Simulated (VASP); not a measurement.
Consider the following.

```
CELL_PARAMETERS angstrom
      4.06716     0.00000     0.00000
      0.00000     4.06716     0.00000
      0.00000     0.00000     4.06716
ATOMIC_POSITIONS crystal
  Sr 0.50000 0.50000 0.50000
  Sn 0.00000 0.00000 0.00000
  O  0.50000 0.00000 0.00000
  O  0.00000 0.50000 0.00000
  O  0.00000 0.00000 0.50000
```

The numbers are results of r2SCAN meta-GGA with spin-orbit coupling, VASP's PBE PAW potentials (set 64) (plane waves; VASP), not measurements. Run with 520 eV cut-off, 5×5×5 Γ-centred mesh, Gaussian smearing of 0.050 eV, potentials Sr_sv Sn_d O.

Question: Give the energies of bands 31 to 44 at the high-symmetry points, in eV from the valence-band maximum.

Answer: 
```
band      Γ      X      M      R
----  -----  -----  -----  -----
31    -1.12  -2.61  -1.73  -2.53
32    -1.12  -2.61  -1.73  -2.53
33    -1.12  -1.76  -1.72  -0.63
34    -1.12  -1.76  -1.72  -0.63
35    -1.10  -1.33  -1.71  -0.63
36    -1.10  -1.33  -1.71  -0.63
37    -0.90  -1.29  -1.70  -0.02
38    -0.90  -1.29  -1.70  -0.02
39    -0.83  -1.22  -0.65   0.00
40    -0.83  -1.22  -0.65   0.00
41    -0.83  -1.20  -0.08   0.00
42    -0.83  -1.20  -0.08   0.00
43     2.15   6.14   7.69   6.12
44     2.15   6.14   7.69   6.12
```

The gap is indirect, 2.15 eV, from the valence maximum at R to the conduction minimum at Γ.

The structure comes from a computed database's SrSnO3 entry (Pm-3m); how it stands against other phases isn't given here. It was relaxed first.
